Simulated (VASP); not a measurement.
# BiSb (Pm-3m) in VASP: notebook

The runs below take BiSb through single point, with r2SCAN.

Program: VASP 6.6.1. These are calculated values, not measurements. Logs are shortened: lines on timing, memory, paths and dates and some standing lists are left out, and cuts for length are marked.

**1. The cell of the first run**

Symmetry: Pm-3m, No. 221, cubic system. The conventional cell has a = 3.927 Å, b = 3.927 Å, c = 3.927 Å, α = 90.00°, β = 90.00°, γ = 90.00°. Bi (site symmetry m-3m) has 8 Sb at 3.40 Å and 6 Bi at 3.93 Å within 4.5 Å. Sb (site symmetry m-3m) has 8 Bi at 3.40 Å and 6 Sb at 3.93 Å within 4.5 Å.

**2. Single point, r2SCAN**

POSCAR reads:

```
BiSb
1.0
    3.9273790000      0.0000000000      0.0000000000
    0.0000000000      3.9273790000      0.0000000000
    0.0000000000      0.0000000000      3.9273790000
Bi Sb
1 1
Direct
    0.0000000000      0.0000000000      0.0000000000
    0.5000000000      0.5000000000      0.5000000000
```

INCAR.step1 reads:

```
ALGO = Normal
EDIFF = 1E-5
ENCUT = 550
GGA = PE
GGA_COMPAT = False
ISMEAR = -1
LASPH = True
LCHARG = False
LREAL = False
LWAVE = True
NBANDS = 17
NELM = 120
PREC = Accurate
SIGMA = 0.0375
```

INCAR.step2 reads:

```
ALGO = Normal
EDIFF = 1E-6
ENCUT = 550
GGA_COMPAT = False
ISIF = 2
ISMEAR = -1
ISTART = 1
LASPH = True
LCHARG = False
LMIXTAU = True
LREAL = False
LWAVE = False
METAGGA = R2SCAN
NBANDS = 17
NELM = 120
PREC = Accurate
SIGMA = 0.0375
```

KPOINTS reads:

```
Automatic mesh
0
Gamma
  5 5 5
  0.5 0.5 0.5
```

Potentials or basis: VASP PAW PBE potentials, release 64 (Bi_d, Sb).

Command:

```sh
cat potpaw_PBE.64/Bi_d/POTCAR potpaw_PBE.64/Sb/POTCAR > POTCAR
cp INCAR.step1 INCAR
mpirun -np 1 vasp_std > vasp.out
cp INCAR.step2 INCAR
mpirun -np 1 vasp_std > vasp.out
```

OUTCAR:

```text
EDIFF = 1E-6
   ENCUT = 550
   ISIF = 2
   ISMEAR = -1
   ISTART = 1
   LASPH = True
   LREAL = False
   METAGGA = R2SCAN
   NELM = 120
   PREC = Accurate

 ion  position               nearest neighbor table
   1  0.000  0.000  0.000-   2 3.40   2 3.40   2 3.40   2 3.40   2 3.40   2 3.40   2 3.40   2 3.40

   2  0.500  0.500  0.500-   1 3.40   1 3.40   1 3.40   1 3.40   1 3.40   1 3.40   1 3.40   1 3.40

  LATTYP: Found a simple cubic cell.
 ALAT       =     3.9273790000

  Lattice vectors:

 A1 = (   3.9273790000,   0.0000000000,   0.0000000000)
 A2 = (   0.0000000000,   3.9273790000,   0.0000000000)
 A3 = (   0.0000000000,   0.0000000000,   3.9273790000)

Analysis of symmetry for initial positions (statically):
=====================================================================
 Subroutine PRICEL returns:
 Original cell was already a primitive cell.

 Routine SETGRP: Setting up the symmetry group for a
 simple cubic supercell.

 Subroutine GETGRP returns: Found 48 space group operations
 (whereof 48 operations were pure point group operations)
 out of a pool of 48 trial point group operations.

The static configuration has the point symmetry O_h .

Analysis of symmetry for dynamics (positions and initial velocities):
=====================================================================
 Subroutine PRICEL returns:
 Original cell was already a primitive cell.

 Routine SETGRP: Setting up the symmetry group for a
 simple cubic supercell.

 Subroutine GETGRP returns: Found 48 space group operations
 (whereof 48 operations were pure point group operations)
 out of a pool of 48 trial point group operations.

The dynamic configuration has the point symmetry O_h .

 Subroutine INISYM returns: Found 48 space group operations
 (whereof 48 operations are pure point group operations),
 and found     1 'primitive' translations

----------------------------------------------------------------------------------------

                                     Primitive cell

  volume of cell :      60.5771

  direct lattice vectors                    reciprocal lattice vectors
     3.927379000  0.000000000  0.000000000     0.254622739  0.000000000  0.000000000
     0.000000000  3.927379000  0.000000000     0.000000000  0.254622739  0.000000000
     0.000000000  0.000000000  3.927379000     0.000000000  0.000000000  0.254622739

  length of vectors
     3.927379000  3.927379000  3.927379000     0.254622739  0.254622739  0.254622739

  position of ions in fractional coordinates (direct lattice)
     0.000000000  0.000000000  0.000000000
     0.500000000  0.500000000  0.500000000

  ion indices of the primitive-cell ions
   primitive index   ion index
                 1           1
                 2           2

----------------------------------------------------------------------------------------

 KPOINTS: Automatic mesh

Automatic generation of k-mesh.
 Grid dimensions read from file:
 generate k-points for:    5    5    5

 Generating k-lattice:

  Cartesian coordinates                     Fractional coordinates (reciprocal lattice)
     0.050924548  0.000000000  0.000000000     0.200000000  0.000000000  0.000000000
     0.000000000  0.050924548  0.000000000     0.000000000  0.200000000  0.000000000
     0.000000000  0.000000000  0.050924548     0.000000000  0.000000000  0.200000000

  Length of vectors
     0.050924548  0.050924548  0.050924548

  Shift w.r.t. Gamma in fractional coordinates (k-lattice)
     0.500000000  0.500000000  0.500000000

 Subroutine IBZKPT returns following result:
 ===========================================

 Found     10 irreducible k-points:

 Following reciprocal coordinates:
            Coordinates               Weight
  0.100000  0.100000  0.100000      8.000000
  0.300000  0.100000  0.100000     24.000000
  0.500000  0.100000  0.100000     12.000000
  0.300000  0.300000  0.100000     24.000000
  0.500000  0.300000  0.100000     24.000000
  0.500000  0.500000  0.100000      6.000000
  0.300000  0.300000  0.300000      8.000000
  0.500000  0.300000  0.300000     12.000000
  0.500000  0.500000  0.300000      6.000000
  0.500000  0.500000  0.500000      1.000000
   k-points           NKPTS =     10   k-points in BZ     NKDIM =     10   number of bands    NBANDS=     17
   number of dos      NEDOS =    301   number of ions     NIONS =      2
   total plane-waves  NPLWV =  27000
   dimension x,y,z NGX =    30 NGY =   30 NGZ =   30
   dimension x,y,z NGXF=    60 NGYF=   60 NGZF=   60
   ions per type =               1   1
   NGX,Y,Z   is equivalent  to a cutoff of  12.70, 12.70, 12.70 a.u.
   NGXF,Y,Z  is equivalent  to a cutoff of  25.40, 25.40, 25.40 a.u.
 SYSTEM =  unknown system
   PREC   = accura    normal or accurate (medium, high low for compatibility)
   ISTART =      1    job   : 0-new  1-cont  2-samecut
   ICHARG =      0    charge: 1-file 2-atom 10-const
   ISPIN  =      1    spin polarized calculation?
   LNONCOLLINEAR =      F non collinear calculations
   LSORBIT =      F    spin-orbit coupling
   LASPH  =      T    aspherical Exc in radial PAW
   ENCUT  =  550.0 eV  40.42 Ry    6.36 a.u.   7.51  7.51  7.51*2*pi/ulx,y,z
   NELM   =    120;   NELMIN=  2; NELMDL=  0     # of ELM steps
   EDIFF  = 0.1E-05   stopping-criterion for ELM
   LREAL  =      F    real-space projection
   EDIFFG = 0.1E-04   stopping-criterion for IOM
   NSW    =      0    number of steps for IOM
   IBRION =     -1    ionic relax: 0-MD 1-quasi-New 2-CG
   NFREE  =      0    steps in history (QN), initial steepest desc. (CG)
   ISIF   =      2    stress and relaxation
   ISYM   =      2    0-nonsym 1-usesym 2-fastsym
   POTIM  = 0.5000    time-step for ionic-motion
   TEBEG  =    0.0;   TEEND  =   0.0 temperature during run
   PSTRESS=    0.0 pullay stress
   NELECT =      20.0000    total number of electrons
   NUPDOWN=      -1.0000    fix difference up-down
   EMIN   =  10.00;   EMAX   =-10.00  energy-range for DOS
   EFERMI =   0.00;   METHOD = LEGACY
   ISMEAR =    -1;   SIGMA  =   0.04  broadening in eV -4-tet -1-fermi 0-gaus
   EFERMI_NEDOS =   21; number of points for ismear=-14 and -15
   IALGO  =     38    algorithm
   IMIX   =      4    mixing-type and parameters
     AMIX     =   0.40;   BMIX     =  1.00
     AMIX_MAG =   1.60;   BMIX_MAG =  1.00
  volume/ion in A,a.u.               =      30.29       204.40
  Fermi-wavevector in a.u.,A,eV,Ry     =   1.131485  2.138196 17.418962  1.280258
  Thomas-Fermi vector in A             =   2.268184
   LORBIT       =      0    0 simple, 1 ext, 2 COOP (PROOUT), +10 PAW based schemes
   METAGGA = R2SCAN    functional components
   LHFCALC =     F    Hartree Fock is set to
   AEXX    =    0.0000 exact exchange contribution
   IVDW    =     0    specifies the selected vdW correction
   LEPSILON=     F    determine dielectric tensor
   LRPA    =     F    only Hartree local field effects (RPA)
 non-spin polarized calculation
  energy-cutoff  :      550.00
  volume of cell :       60.58
 maximum number of plane-waves:      1791
   NGX = 15   NGY = 15   NGZ = 15

 number of electron      19.9999995 magnetization

 Free energy of the ion-electron system (eV)
  ---------------------------------------------------
  ext. energy  EPLUGINS =         0.00000000
  ---------------------------------------------------
  free energy    TOTEN  =       -83.48379118 eV

  energy without entropy =      -83.46051027  energy(sigma->0) =      -83.47215073

 E-fermi :   7.7941     XC(G=0): -10.7135

 val. band max:        7.7877821742   @ k =   0.5000   0.1000   0.1000
 cond. band min:       7.8021047219   @ k =   0.5000   0.3000   0.1000
 fundamental gap:      0.0143225478
 Fermi energy:         7.7941417177

 k-point     1 :       0.1000    0.1000    0.1000
  band No.  band energies     occupation
      1     -16.3485      2.00000
      2     -16.3485      2.00000
      3     -16.3098      2.00000
      4     -16.3093      2.00000
      5     -16.3093      2.00000
      6      -5.7578      2.00000
[... 9 lines left out ...]
     16      17.4058      0.00000
     17      17.4058      0.00000

 k-point     2 :       0.3000    0.1000    0.1000
  band No.  band energies     occupation
      1     -16.3475      2.00000
      2     -16.3229      2.00000
      3     -16.3182      2.00000
      4     -16.3178      2.00000
      5     -16.3087      2.00000
      6      -5.0496      2.00000
[... 9 lines left out ...]
     16      16.3550      0.00000
     17      16.4477      0.00000

 k-point     3 :       0.5000    0.1000    0.1000
  band No.  band energies     occupation
      1     -16.3469      2.00000
      2     -16.3235      2.00000
      3     -16.3232      2.00000
      4     -16.3083      2.00000
      5     -16.3071      2.00000
      6      -4.2109      2.00000
[... 9 lines left out ...]
     16      17.1028      0.00000
     17      17.2841      0.00000

 k-point     4 :       0.3000    0.3000    0.1000
  band No.  band energies     occupation
      1     -16.3346      2.00000
      2     -16.3282      2.00000
      3     -16.3171      2.00000
      4     -16.3163      2.00000
      5     -16.3090      2.00000
      6      -4.4093      2.00000
[... 9 lines left out ...]
     16      16.4303      0.00000
     17      17.0402      0.00000

 k-point     5 :       0.5000    0.3000    0.1000
  band No.  band energies     occupation
      1     -16.3345      2.00000
      2     -16.3316      2.00000
      3     -16.3216      2.00000
      4     -16.3159      2.00000
      5     -16.2954      2.00000
      6      -3.7453      2.00000
[... 9 lines left out ...]
     16      16.7844      0.00000
     17      17.3621      0.00000

 k-point     6 :       0.5000    0.5000    0.1000
  band No.  band energies     occupation
      1     -16.3413      2.00000
      2     -16.3262      2.00000
      3     -16.3206      2.00000
      4     -16.3206      2.00000
      5     -16.2841      2.00000
      6      -3.3733      2.00000
[... 9 lines left out ...]
     16      15.9954      0.00000
     17      15.9954      0.00000

 k-point     7 :       0.3000    0.3000    0.3000
  band No.  band energies     occupation
      1     -16.3273      2.00000
      2     -16.3259      2.00000
      3     -16.3259      2.00000
      4     -16.3083      2.00000
      5     -16.3083      2.00000
      6      -3.8509      2.00000
[... 9 lines left out ...]
     16      17.6569      0.00000
     17      19.0482      0.00000

 k-point     8 :       0.5000    0.3000    0.3000
  band No.  band energies     occupation
      1     -16.3327      2.00000
      2     -16.3318      2.00000
      3     -16.3251      2.00000
      4     -16.3079      2.00000
      5     -16.2921      2.00000
      6      -3.3403      2.00000
[... 9 lines left out ...]
     16      18.5017      0.00000
     17      19.5374      0.00000

 k-point     9 :       0.5000    0.5000    0.3000
  band No.  band energies     occupation
      1     -16.3388      2.00000
      2     -16.3309      2.00000
      3     -16.3309      2.00000
      4     -16.2997      2.00000
      5     -16.2836      2.00000
      6      -3.0314      2.00000
[... 9 lines left out ...]
     16      19.6865      0.00000
     17      19.6865      0.00000

 k-point    10 :       0.5000    0.5000    0.5000
  band No.  band energies     occupation
      1     -16.3372      2.00000
      2     -16.3372      2.00000
      3     -16.3372      2.00000
      4     -16.2833      2.00000
      5     -16.2833      2.00000
      6      -2.7804      2.00000
[... 9 lines left out ...]
     16      22.5042      0.00000
     17      23.3709      0.00000

------------------------ aborting loop because EDIFF is reached ----------------------------------------

  FORCE on cell =-STRESS in cart. coord.  units (eV):
  Direction    XX          YY          ZZ          XY          YZ          ZX
  --------------------------------------------------------------------------------------
  -------------------------------------------------------------------------------------
  Total       -0.9944305     -0.9944305     -0.9944305     -0.0000000     -0.0000000     -0.0000000
  in kB      -26.3012627    -26.3012627    -26.3012627     -0.0000000     -0.0000000     -0.0000000
  external PRESSURE =     -26.3012627 kB  Pullay stress =       0.0000000 kB

 VOLUME and BASIS-vectors are now :
 -----------------------------------------------------------------------------
  energy-cutoff  :      550.00
  volume of cell :       60.58
      direct lattice vectors                 reciprocal lattice vectors
     3.927379000  0.000000000  0.000000000     0.254622739  0.000000000  0.000000000
     0.000000000  3.927379000  0.000000000     0.000000000  0.254622739  0.000000000
     0.000000000  0.000000000  3.927379000     0.000000000  0.000000000  0.254622739

 POSITION                                       TOTAL-FORCE (eV/Angst)
 -----------------------------------------------------------------------------------
      0.00000      0.00000      0.00000         0.000000      0.000000      0.000000
      1.96369      1.96369      1.96369         0.000000      0.000000      0.000000
 -----------------------------------------------------------------------------------
    total drift:                                0.000000     -0.000000     -0.000000

  FREE ENERGIE OF THE ION-ELECTRON SYSTEM (eV)
  ---------------------------------------------------
  free  energy   TOTEN  =       -83.4837911789 eV

  energy  without entropy=      -83.4605102716  energy(sigma->0) =      -83.47215073
```

It took 35 s on 1 thread of Intel Xeon 8481C, shared host; peak memory 0.17 GiB.

What came out:

```
Free energy            : -83.4838 eV
Pressure               : -2.6 GPa
Band gap on the k mesh : zero (bands 10 and 11 overlap by 3.20 eV)
```

Caveat: the PAW data sets were made with another functional, which shifts forces and pressure a little; spin-orbit coupling is left out, which moves the levels of the heavy elements.

**3. Single point, r2SCAN**

POSCAR is that of step 2.

INCAR.step1 reads:

```
SYSTEM = BiSb
  ALGO = Normal
  EDIFF = 1E-5
  ENCUT = 550
  GGA = PE
  GGA_COMPAT = .False.
  ISMEAR = -1
  LASPH = .True.
  LCHARG = .False.
  LREAL = .False.
  LWAVE = .True.
  NBANDS = 17
  NELM = 120
  PREC = Accurate
  SIGMA = 0.0375
```

INCAR.step2 reads:

```
SYSTEM = BiSb
  ALGO = Normal
  EDIFF = 1E-6
  ENCUT = 550
  GGA_COMPAT = .False.
  ISIF = 2
  ISMEAR = -1
  ISTART = 1
  LASPH = .True.
  LCHARG = .False.
  LMIXTAU = .True.
  LREAL = .False.
  LWAVE = .False.
  METAGGA = R2SCAN
  NBANDS = 17
  NELM = 120
  PREC = Accurate
  SIGMA = 0.0375
```

KPOINTS reads:

```
k-points
0
Gamma
  5 5 5
  0 0 0
```

Potentials or basis: VASP PAW PBE potentials, release 64 (Bi_d, Sb).

Command:

```sh
cat potpaw_PBE.64/Bi_d/POTCAR potpaw_PBE.64/Sb/POTCAR > POTCAR
cp INCAR.step1 INCAR
mpirun -np 1 vasp_std > vasp.out
cp INCAR.step2 INCAR
mpirun -np 1 vasp_std > vasp.out
```

Run time: 40 s. Hardware: 1 thread of Intel Xeon 8481C, shared host; peak memory 0.17 GiB.

Results (log left out):

```
Free energy            : -83.5260 eV
Pressure               : -1.5 GPa
Band gap on the k mesh : zero (bands 10 and 11 overlap by 2.02 eV)
```

Levels at points of the mesh, in eV from the Fermi level:
| k point | band 6 | band 7 | band 8 | band 9 | band 10 | band 11 | band 12 | band 13 | band 14 | band 15 |
| --- | --- | --- | --- | --- | --- | --- | --- | --- | --- | --- |
| (0.00, 0.00, 0.00) | -13.62 | -7.26 | -2.04 | -2.04 | -2.04 | 3.74 | 3.74 | 5.17 | 5.17 | 5.17 |

Caveat: the PAW data sets were made with another functional, which shifts forces and pressure a little; spin-orbit coupling is left out, which moves the levels of the heavy elements.

**4. Single point, r2SCAN**

POSCAR is that of step 3.

INCAR.step1 reads:

```
  ALGO = Normal
  EDIFF = 1E-5
  ENCUT = 550
  GGA = PE
  GGA_COMPAT = False
  ISMEAR = -1
  LASPH = True
  LCHARG = False
  LREAL = False
  LWAVE = True
  NBANDS = 17
  NELM = 120
  PREC = Accurate
  SIGMA = 0.0375
```

INCAR.step2 reads:

```
  ALGO = Normal
  EDIFF = 1E-6
  ENCUT = 550
  GGA_COMPAT = False
  ISIF = 2
  ISMEAR = -1
  ISTART = 1
  LASPH = True
  LCHARG = False
  LMIXTAU = True
  LREAL = False
  LWAVE = False
  METAGGA = R2SCAN
  NBANDS = 17
  NELM = 120
  PREC = Accurate
  SIGMA = 0.0375
```

KPOINTS reads:

```
k-points
0
Gamma
  5 5 5
```

Command:

```sh
cat potpaw_PBE.64/Bi_d/POTCAR potpaw_PBE.64/Sb/POTCAR > POTCAR
cp INCAR.step1 INCAR
mpirun -np 1 vasp_std > vasp.out
cp INCAR.step2 INCAR
mpirun -np 1 vasp_std > vasp.out
```

Run time: 54 s. Hardware: 1 thread of Intel Xeon 8481C, shared host; peak memory 0.17 GiB.

It converged, with:

```yaml
Free_energy: -83.5260 eV
Pressure: -1.5 GPa
Band_gap_on_the_k_mesh: zero (bands 10 and 11 overlap by 2.02 eV)
```

Levels at points of the mesh, in eV from the Fermi level:
| k point | band 8 | band 9 | band 10 | band 11 | band 12 | band 13 |
| --- | --- | --- | --- | --- | --- | --- |
| (0.00, 0.00, 0.00) | -2.04 | -2.04 | -2.04 | 3.74 | 3.74 | 5.17 |

Caveat: the PAW data sets were made with another functional, which shifts forces and pressure a little; spin-orbit coupling is left out, which moves the levels of the heavy elements.

The gap in the log of VASP goes by the Fermi energy; the results here count the filled bands.